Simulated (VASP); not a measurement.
```
Ge
1.0
    0.00000     2.82900     2.82900
    2.82900     0.00000     2.82900
    2.82900     2.82900     0.00000
Ge
2
Direct
  0.00000   0.00000   0.00000
  0.25000   0.25000   0.25000
```

The base run (VASP): PBE GGA, plane waves, VASP's PBE PAW potentials (set 64). Settings: 400 eV cut-off, 7×7×7 Γ-centred mesh, Gaussian smearing of 0.050 eV, potentials Ge_d.

One setting is varied; ΔE counts from the base run. The base run took about 10 core-seconds. The timings are rough (shared machines, no repeats); factors under 2 mean little.

```
setting           cost over the base run  electronic steps  ΔE (meV/atom)
----------------  ----------------------  ----------------  -------------
base run                       reference                12            0.0
ALGO = Fast         within a factor of 2                13            0.0
ALGO = Conjugate    within a factor of 2                14            0.0
ALGO = All          within a factor of 2                14            0.0
ALGO = Damped       within a factor of 2                22            0.0
ALGO = VeryFast                about 3 times                44          401.1
```

### Question
Only the electronic minimiser differs between these runs. Can the energy of the ALGO = VeryFast run be used?

### Answer

No. The minimiser doesn't change the ground-state energy, and the other five runs agree on it. The VeryFast run ended in a wrong, higher electronic state. This setting uses RMM-DIIS from the start, which refines each band near its starting guess and can miss a low-lying one. Compare with another minimiser when a run takes unusually many steps.

Left out are runs that failed, have no time on record or changed the cell.

The compound is Ge in the diamond structure. The cell was not relaxed at this level.
